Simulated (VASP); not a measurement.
# From one sheet to two: 1T-CdI2 monolayer, part 3 of 6

What are the lattice, gap and band positions of 1T-CdI2 monolayer, and what does a second sheet change?

VASP 6.6.1, plane waves and PAW; the level of theory is named at each step.

So far. Step 2 (Relaxing the monolayer): The run ended after 8 ionic steps, 0.059 eV below its first step, once forces and stress met EDIFFG = -0.015. Step 3 (A second relaxation): The start already met the threshold, so nothing moved.

**4. Potential and states of the slab**

Level of this step: optB86b-vdW; plane waves and PAW (Cd, I) (VASP).

A static run writes the electrostatic potential without exchange and correlation (LVHAR), which is flat in the vacuum and gives the level to count from. The dipole correction cancels the field that unlike faces would set up across the vacuum.

INCAR reads:

```
SYSTEM = CdI2
PREC = Normal
ENCUT = 360
EDIFF = 1E-06
NELM = 120
ISMEAR = 0
SIGMA = 0.03
LREAL = .FALSE.
ALGO = Fast
GGA = MK
AGGAC = 0
LUSE_VDW = .TRUE.
PARAM1 = 0.1234
PARAM2 = 1
LASPH = .TRUE.
NBANDS = 19
LORBIT = 11
LWAVE = .FALSE.
LCHARG = .TRUE.
IDIPOL = 3
LDIPOL = .TRUE.
DIPOL = 0.5 0.5 0.5
LVHAR = .TRUE.
LVACPOTAV = .TRUE.
NEDOS = 1500
LELF = .TRUE.
```

POSCAR reads:

```
CdI2
1.0
    4.2308359872      0.0000000000      0.0000000000
   -2.1154179936      3.6640114442      0.0000000000
    0.0000000000      0.0000000000     22.0000000000
Cd I
1 2
Direct
    0.0000000000      0.0000000000      0.5000000000
    0.3333333333      0.6666666667      0.4207051214
    0.6666666667      0.3333333333      0.5792948786
```

KPOINTS reads:

```
Automatic mesh
0
Gamma
9 9 1
0 0 0
```

KPOINTS_OPT reads:

```
Line mode
14
Line-mode
Reciprocal
  0.00000000   0.00000000   0.00000000 GAMMA
  0.50000000   0.00000000   0.00000000 M

  0.50000000   0.00000000   0.00000000 M
  0.33333333   0.33333333   0.00000000 K

  0.33333333   0.33333333   0.00000000 K
  0.00000000   0.00000000   0.00000000 GAMMA
```

The projector-augmented-wave data sets are Cd and I (PBE family, release 64).

Started as:

```console
$ mpirun -np 4 vasp_std
```

The program printed:

```text
[banner, memory and clock lines left out]
running    4 mpi-ranks, on    1 nodes
 distrk:  each k-point on    4 cores,    1 groups
 distr:  one band on    1 cores,    4 groups

 POSCAR found type information on POSCAR CdI
 POSCAR found :  2 types and       3 ions
 [... a notice as in an earlier step ...]

 [... a notice as in an earlier step ...]

 LDA part: xc-table for (Slater+PW92), standard interpolation
|                                                                             |
|           W    W    AA    RRRRR   N    N  II  N    N   GGGG   !!!           |
|           W    W   A  A   R    R  NN   N  II  NN   N  G    G  !!!           |
|           W    W  A    A  R    R  N N  N  II  N N  N  G       !!!           |
|           W WW W  AAAAAA  RRRRR   N  N N  II  N  N N  G  GGG   !            |
|           WW  WW  A    A  R   R   N   NN  II  N   NN  G    G                |
|           W    W  A    A  R    R  N    N  II  N    N   GGGG   !!!           |
|                                                                             |
|     The number of bands has been changed from the values supplied in        |
|     The orbitals not found in the WAVECAR file will be initialized with     |
|     random numbers, which is usually adequate. For correlated               |
|     calculations, however, you should redo the groundstate calculation.     |
|     I found NBANDS = 19. Now, NBANDS = 20.                                  |
|                                                                             |

 POSCAR, INCAR and KPOINTS ok, starting setup
 FFT: planning ... GRIDC
 FFT: planning ... GRID_SOFT
 FFT: planning ... GRID
 WAVECAR not read
 entering main loop
       N       E                     dE             d eps       ncg     rms          rms(c)
DAV:   1     0.186050554104E+03    0.18605E+03   -0.72025E+03   480   0.703E+02
DAV:   2     0.180820593145E+02   -0.16797E+03   -0.16320E+03   652   0.181E+02
DAV:   3     0.176500879699E+01   -0.16317E+02   -0.16255E+02   564   0.678E+01
DAV:   4     0.131942328221E+01   -0.44559E+00   -0.44545E+00   680   0.110E+01
DAV:   5     0.131493904799E+01   -0.44842E-02   -0.44841E-02   608   0.120E+00    0.597E+00
RMM:   6     0.163642343584E+01    0.32148E+00   -0.55377E-01   492   0.402E+00    0.501E+00
RMM:   7     0.165847262121E+01    0.22049E-01   -0.22833E-01   565   0.211E+00    0.141E+00
RMM:   8     0.166234826181E+01    0.38756E-02   -0.14531E-02   581   0.846E-01    0.347E-01
RMM:   9     0.166212556340E+01   -0.22270E-03   -0.40891E-03   582   0.312E-01    0.121E-01
RMM:  10     0.166189070197E+01   -0.23486E-03   -0.38010E-04   618   0.136E-01    0.282E-02
RMM:  11     0.166160295873E+01   -0.28774E-03   -0.16921E-04   619   0.833E-02    0.204E-02
RMM:  12     0.166134318803E+01   -0.25977E-03   -0.73697E-05   620   0.380E-02    0.137E-02
RMM:  13     0.166109760590E+01   -0.24558E-03   -0.71502E-05   607   0.332E-02    0.107E-02
RMM:  14     0.166096360621E+01   -0.13400E-03   -0.42514E-05   550   0.198E-02    0.765E-03
RMM:  15     0.166081542182E+01   -0.14818E-03   -0.74388E-05   558   0.238E-02    0.223E-03
RMM:  16     0.166080071570E+01   -0.14706E-04   -0.80635E-06   525   0.101E-02    0.216E-03
RMM:  17     0.166077985870E+01   -0.20857E-04   -0.57912E-06   532   0.116E-02    0.144E-03
RMM:  18     0.166077444433E+01   -0.54144E-05   -0.14893E-06   500   0.442E-03    0.817E-04
RMM:  19     0.166076913346E+01   -0.53109E-05   -0.10419E-06   453   0.298E-03    0.586E-04
RMM:  20     0.166076639991E+01   -0.27335E-05   -0.39773E-07   399   0.207E-03    0.347E-04
RMM:  21     0.166076598174E+01   -0.41818E-06   -0.75209E-08   342   0.138E-03
|                                                                             |
|           W    W    AA    RRRRR   N    N  II  N    N   GGGG   !!!           |
|           W    W   A  A   R    R  NN   N  II  NN   N  G    G  !!!           |
|           W    W  A    A  R    R  N N  N  II  N N  N  G       !!!           |
|           W WW W  AAAAAA  RRRRR   N  N N  II  N  N N  G  GGG   !            |
|           WW  WW  A    A  R   R   N   NN  II  N   NN  G    G                |
|           W    W  A    A  R    R  N    N  II  N    N   GGGG   !!!           |
|                                                                             |
|     Did not find any points to average over, which means that no vacuum     |
|     field-free region was found. Please increase the size of  your cell     |
|     in the dimension of the dipole correction to obtain accurate            |
|     workfunction values.                                                    |
|                                                                             |

   1 F= 0.16607660E+01 E0= 0.16607660E+01  d E =-.694208E-12
 Start KPOINTS_OPT (optional k-point list driver)
k-point batch [1-12\42]
       N       E                     dE             ncg
DAV:   1    -0.697635868151E+03   -0.35379E+04      480
DAV:   2    -0.259875452582E+04   -0.19011E+04      672
DAV:   3    -0.280155590339E+04   -0.20280E+03      564
DAV:   4    -0.280712757980E+04   -0.55717E+01      688
DAV:   5    -0.280718346303E+04   -0.55883E-01      600
DAV:   6    -0.280718481522E+04   -0.13522E-02      700
DAV:   7    -0.280718482463E+04   -0.94136E-05      596
DAV:   8    -0.280718482477E+04   -0.14500E-06      476
[...]
k-point batch [37-42\42]
       N       E                     dE             ncg
DAV:   1     0.247872389478E+04   -0.80909E+03      240
DAV:   2     0.155788007183E+04   -0.92084E+03      356
DAV:   3     0.146548795285E+04   -0.92392E+02      292
DAV:   4     0.146325809188E+04   -0.22299E+01      356
DAV:   5     0.146323540210E+04   -0.22690E-01      296
DAV:   6     0.146323487563E+04   -0.52647E-03      356
DAV:   7     0.146323487161E+04   -0.40189E-05      292
DAV:   8     0.146323487154E+04   -0.73430E-07      208
```

Run time: 25 s. Hardware: 4 MPI ranks of Intel Xeon 6975P-C (Granite Rapids), shared host; peak memory 1 GiB; 91 s of CPU time.

From OUTCAR (step 4):

```text
The static configuration has the point symmetry D_3d.

 Found     12 irreducible k-points:

   k-points           NKPTS =     12   k-points in BZ     NKDIM =     12   number of bands    NBANDS=     20

   NELECT =      26.0000    total number of electrons

 E-fermi :  -3.6393

 k-point     1 :       0.0000    0.0000    0.0000
  band No.  band energies     occupation
    ...
      9      -4.7206      2.00000
     10      -4.0499      2.00000
     11      -4.0499      2.00000
     12      -3.7767      2.00000
     13      -3.7767      2.00000
     14      -0.9977      0.00000
     15       0.7691      0.00000
     16       1.6299      0.00000
     17       1.6728      0.00000
     18       2.5090      0.00000
    ...

 k-point     2 :       0.1111   -0.0000    0.0000
  band No.  band energies     occupation
    ...
      9      -4.6878      2.00000
     10      -4.5374      2.00000
     11      -4.2164      2.00000
     12      -4.1421      2.00000
     13      -3.7799      2.00000
     14      -0.6723      0.00000
     15       1.2086      0.00000
     16       1.6231      0.00000
     17       1.7424      0.00000
     18       2.3037      0.00000
    ...

Total vdW correction in eV:      5.8318651

  Total        0.0325960      0.0325960     -0.1232693      0.0000000      0.0000000      0.0000000
  in kB        0.1531333      0.1531333     -0.5791084      0.0000000      0.0000000      0.0000000
  external PRESSURE =      -0.0909473 kB  Pullay stress =       0.0000000 kB

 POSITION                                       TOTAL-FORCE (eV/Angst)
 -----------------------------------------------------------------------------------
      0.00000      0.00000     11.00000         0.000000      0.000000      0.000000
     -0.00000      2.44267      9.25551        -0.000000     -0.000000     -0.005506
      2.11542      1.22134     12.74449         0.000000      0.000000      0.005506
 -----------------------------------------------------------------------------------
    total drift:                                0.000000      0.000000      0.000000

  FREE ENERGIE OF THE ION-ELECTRON SYSTEM (eV)
  ---------------------------------------------------
  free  energy   TOTEN  =         1.6607659817 eV

  energy  without entropy=        1.6607659817  energy(sigma->0) =        1.66076598

Total vdW correction in eV:      5.8318636

 vacuum level on the upper side and lower side of the slab         2.607         2.607

[... 10 parts as in an earlier step ...]

[... 4 further parts left out ...]
```

Numbers from this step:

| Quantity | Value |
| --- | --- |
| electronic steps | 21 |
| Fermi energy | -3.639 eV |
| least gap on mesh and path | 2.350 eV |
| least direct gap on mesh and path | 2.590 eV |
| vacuum levels | 2.607, 2.607 eV |
| ionisation potentials of the upper and lower face | 6.381, 6.381 eV |
| electron affinities of the upper and lower face | 4.031, 4.031 eV |

Electronic bands along the path, in eV, zero at the valence-band top; v1 is the highest filled band, c1 the lowest empty one:

```
          point     v4     v3     v2     v1    c1    c2    c3    c4
              Γ  -0.28  -0.28   0.00   0.00  2.78  4.54  5.40  5.44
0.54 of the way  -1.33  -0.92  -0.66  -0.11  3.08  5.05  5.91  6.16
              M  -1.56  -1.30  -0.52  -0.24  2.35  5.05  6.09  6.25
0.54 of the way  -1.91  -1.65  -0.66  -0.52  2.80  5.76  6.13  6.62
              K  -2.32  -2.06  -0.66  -0.66  2.97  5.98  5.98  7.44
0.54 of the way  -1.62  -0.88  -0.52  -0.40  3.31  5.48  5.63  6.26
              Γ  -0.28  -0.28   0.00   0.00  2.78  4.54  5.40  5.44
```

Of the projections kept (Cd, I), the largest for each band there; the rest of the weight can lie on other orbitals:

```
point      v4      v3      v2      v1       c1      c2      c3       c4
    Γ  I 0.96  I 0.96  I 0.93  I 0.93   I 0.53  I 0.53  I 0.92   I 0.66
    M  I 0.93  I 0.92  I 0.92  I 0.93  Cd 0.58  I 0.64  I 0.52   I 0.72
    K  I 0.87  I 0.90  I 0.93  I 0.93  Cd 0.51  I 0.61  I 0.61  Cd 0.55
    Γ  I 0.96  I 0.96  I 0.93  I 0.93   I 0.53  I 0.53  I 0.92   I 0.66
```

Zero at the Fermi level. Table of planar average of the electrostatic potential by height:

```
height (Å)  planar average of the electrostatic potential (eV)
         0                                                6.25
         1                                                6.25
         2                                                6.25
         3                                                6.25
         4                                                6.25
         5                                                6.25
         6                                                6.24
         7                                                6.17
         8                                                4.93
         9                                               -8.87
        10                                               -2.55
        11                                              -0.485
        12                                               -2.55
        13                                               -8.87
        14                                                4.93
        15                                                6.17
        16                                                6.24
        17                                                6.25
        18                                                6.25
        19                                                6.25
        20                                                6.25
        21                                                6.25
```

Density of states in the PAW spheres, an atom over height of the layer and energy from the Fermi level.

Ten even steps from '_' (0.00 states/eV) to '@' (1.93 states/eV), each cell a mean:
```
______
______
..__..
--__--
@@..@@
%%..%%
==__==
--__--
==__==
==__==
::__::
..__..
::__::
::__::
______
__..__
------
::--::
______
______
______
______
```
Columns: height of the layer (Å) from 9.3 to 12.7; rows upwards: energy from the Fermi level (eV) from -4.9 to 0.5.

Valence density in the ca plane at fractional y = 0.000, with atoms of Cd within 0.2 Å of it. It is the smooth field of the valence electrons, not physical close to the nuclei.

Ten steps, logarithmic in the rise over the least value, from '0' (0.0 e/Å³) to '9' (8.1 e/Å³), each cell a mean:
```
00000000000000000000124799742100000000000000
00000000000000000001113577532110000000000000
00000000000000000011222333322211000000000000
00000000000000000122222111122222100000000000
00000000000000000123332111123332100000000000
00000000000000000123332111123332100000000000
00000000000000000122322111122322100000000000
00000000000000000112222222222221100000000000
00000000000000000011122455422111000000000000
00000000000000000000124688742100000000000000
00000000000000000000125899852100000000000000
```
Columns run along c (16.0 Å, from fractional 0.10 to 0.82 of the cell), rows up along a (4.2 Å). Atoms in or near the plane, at fractional coordinates: Cd at (0.50, 0.00).

ELF in the ca plane at fractional y = 0.000, with atoms of Cd within 0.2 Å of it. It is the smooth field of the valence electrons, not physical close to the nuclei.

Values, 6 rows by 16 columns, each cell a mean:
```
0.00 0.00 0.00 0.00 0.00 0.01 0.05 0.12 0.17 0.14 0.15 0.07 0.01 0.01 0.00 0.00
0.00 0.00 0.00 0.01 0.02 0.11 0.41 0.50 0.21 0.18 0.43 0.48 0.17 0.02 0.02 0.00
0.00 0.00 0.00 0.01 0.03 0.29 0.72 0.79 0.37 0.23 0.75 0.77 0.41 0.05 0.01 0.00
0.00 0.00 0.00 0.01 0.02 0.25 0.67 0.75 0.32 0.20 0.70 0.73 0.36 0.05 0.02 0.00
0.00 0.00 0.00 0.02 0.01 0.06 0.27 0.35 0.20 0.20 0.30 0.32 0.10 0.01 0.00 0.00
0.00 0.00 0.00 0.00 0.00 0.00 0.02 0.10 0.15 0.12 0.14 0.03 0.01 0.00 0.00 0.00
```
Columns run along c (16.0 Å, from fractional 0.10 to 0.82 of the cell), rows up along a (4.2 Å). Atoms in or near the plane, at fractional coordinates: Cd at (0.50, 0.00).

The map of layer states is cut here 0.5 eV above the Fermi level, so it leaves out the states above that, and it starts at -5 eV, leaving out a taller peak below that would set the scale.

The vacuum level lies 6.38 eV above the highest filled level at the upper face; both faces agree, as the slab has next to no dipole.

The program found no field-free point at its default tolerance, but its printed level agrees with the flat part of the planar average.

**5. The slab in a field, field -0.1**

A field across the slab, with the atoms held, gives the electronic response: the dipole changes linearly with the field, and the energy has a linear term from the slab's own dipole and a quadratic one from its polarisability.

INCAR: that of step 4 with these lines changed.

```diff
@@ -18,3 +18,4 @@
 LWAVE = .FALSE.
-LCHARG = .TRUE.
+LCHARG = .FALSE.
+KPAR = 4
 IDIPOL = 3
@@ -22,5 +23,2 @@
 DIPOL = 0.5 0.5 0.5
-LVHAR = .TRUE.
-LVACPOTAV = .TRUE.
-NEDOS = 1500
-LELF = .TRUE.
+EFIELD = -0.1
```

POSCAR is that of step 4.

KPOINTS is that of step 4.

Started as:

```console
$ mpirun -np 4 vasp_std
```

The program printed:

```text
[... set-up lines as in an earlier step ...]
 entering main loop
       N       E                     dE             d eps       ncg     rms          rms(c)
DAV:   1     0.189814680735E+03    0.18981E+03   -0.73196E+03   456   0.744E+02
DAV:   2     0.188683052893E+02   -0.17095E+03   -0.16606E+03   627   0.185E+02
DAV:   3     0.174410132361E+01   -0.17124E+02   -0.17074E+02   515   0.728E+01
DAV:   4     0.130753411063E+01   -0.43657E+00   -0.43643E+00   663   0.115E+01
DAV:   5     0.130341319239E+01   -0.41209E-02   -0.41208E-02   596   0.115E+00    0.598E+00
RMM:   6     0.163337052032E+01    0.32996E+00   -0.60236E-01   478   0.430E+00    0.501E+00
RMM:   7     0.165589083299E+01    0.22520E-01   -0.27451E-01   549   0.229E+00    0.143E+00
RMM:   8     0.166015803315E+01    0.42672E-02   -0.17770E-02   559   0.936E-01    0.366E-01
RMM:   9     0.165983996593E+01   -0.31807E-03   -0.50332E-03   559   0.351E-01    0.138E-01
RMM:  10     0.165954485416E+01   -0.29511E-03   -0.48912E-04   597   0.154E-01    0.336E-02
RMM:  11     0.165927646102E+01   -0.26839E-03   -0.17495E-04   584   0.866E-02    0.215E-02
RMM:  12     0.165904247819E+01   -0.23398E-03   -0.74969E-05   579   0.404E-02    0.143E-02
RMM:  13     0.165871725135E+01   -0.32523E-03   -0.10754E-04   552   0.396E-02    0.105E-02
RMM:  14     0.165867958491E+01   -0.37666E-04   -0.19444E-05   482   0.152E-02    0.736E-03
RMM:  15     0.165849729949E+01   -0.18229E-03   -0.75852E-05   524   0.257E-02    0.387E-03
RMM:  16     0.165844190756E+01   -0.55392E-04   -0.25049E-05   499   0.159E-02    0.219E-03
RMM:  17     0.165842602466E+01   -0.15883E-04   -0.45217E-06   469   0.998E-03    0.110E-03
RMM:  18     0.165841454502E+01   -0.11480E-04   -0.27331E-06   467   0.611E-03    0.871E-04
RMM:  19     0.165840624115E+01   -0.83039E-05   -0.23604E-06   438   0.508E-03    0.668E-04
RMM:  20     0.165840491774E+01   -0.13234E-05   -0.25829E-07   350   0.214E-03    0.466E-04
RMM:  21     0.165840247700E+01   -0.24407E-05   -0.35908E-07   380   0.228E-03    0.240E-04
RMM:  22     0.165840239077E+01   -0.86226E-07   -0.31099E-08   279   0.110E-03
   1 F= 0.16584024E+01 E0= 0.16584024E+01  d E =-.711214E-17
```

Wall time 55 s (4 MPI ranks); peak memory 1.9 GiB; 3.4 min of CPU time.

From OUTCAR (step 5):

```text
   NELECT =      26.0000    total number of electrons

 dipolmoment           0.000000      0.000000     -0.047216 electrons x Angstroem

 E-fermi :  -3.6054

 k-point     1 :       0.0000    0.0000    0.0000
  band No.  band energies     occupation
    ...
      9      -4.7210      2.00000
     10      -4.0518      2.00000
     11      -4.0518      2.00000
     12      -3.7758      2.00000
     13      -3.7758      2.00000
     14      -0.9993      0.00000
     15       0.7665      0.00000
     16       1.3840      0.00000
     17       1.8914      0.00000
     18       2.4550      0.00000
    ...

Total vdW correction in eV:      5.8318363

  Total        0.0335824      0.0335824     -0.1264273     -0.0000000     -0.0000000      0.0000000
  in kB        0.1577672      0.1577672     -0.5939445     -0.0000000     -0.0000000      0.0000000
  external PRESSURE =      -0.0928034 kB  Pullay stress =       0.0000000 kB

 POSITION                                       TOTAL-FORCE (eV/Angst)
 -----------------------------------------------------------------------------------
      0.00000      0.00000     11.00000         0.000000     -0.000000      0.037347
     -0.00000      2.44267      9.25551         0.000000      0.000000     -0.024571
      2.11542      1.22134     12.74449        -0.000000     -0.000000     -0.012776
 -----------------------------------------------------------------------------------
    total drift:                                0.000000     -0.000001      0.000067

  FREE ENERGIE OF THE ION-ELECTRON SYSTEM (eV)
  ---------------------------------------------------
  free  energy   TOTEN  =         1.6584023908 eV

  energy  without entropy=        1.6584023908  energy(sigma->0) =        1.65840239

Total vdW correction in eV:      5.8318376

 vacuum level on the upper side and lower side of the slab         3.170         1.649

[... 8 parts as in an earlier step ...]

[... 9 further parts left out ...]
```

This step gave:

```
electronic steps               : 22
free energy (TOTEN)            : 1.658 eV
Fermi energy                   : -3.605 eV
dipole moment                  : 0, 0, -0.04722 e·Å
gap on the k-mesh              : 2.404 eV
least direct gap on the k-mesh : 2.633 eV
```

VASP counts the dipole in electrons times Å, so a positive number points the physical dipole along −c. A positive EFIELD is likewise a physical field along −c.

Energy at zero smearing: 1.65840 eV.

(Continued in part 4 of 6.)

[Lines on the potential files, build, host, timing and source positions are cut from VASP's logs without a mark.]

[Logs are printed without paths, hosts, clocks, repeated set-up lines and the standing remarks that a program may print on its own settings, such as how far it seeks lower states.]

[Hosts, paths, dates, database ids (printed as entryN), source tags and the programs' standing remarks are cut or masked in the printed files.]

[Runs that stopped without an error message from VASP are left out.]

[In band tables of VASP the shares of atoms and orbitals are scaled to a sum of 1 inside the atoms' spheres.]
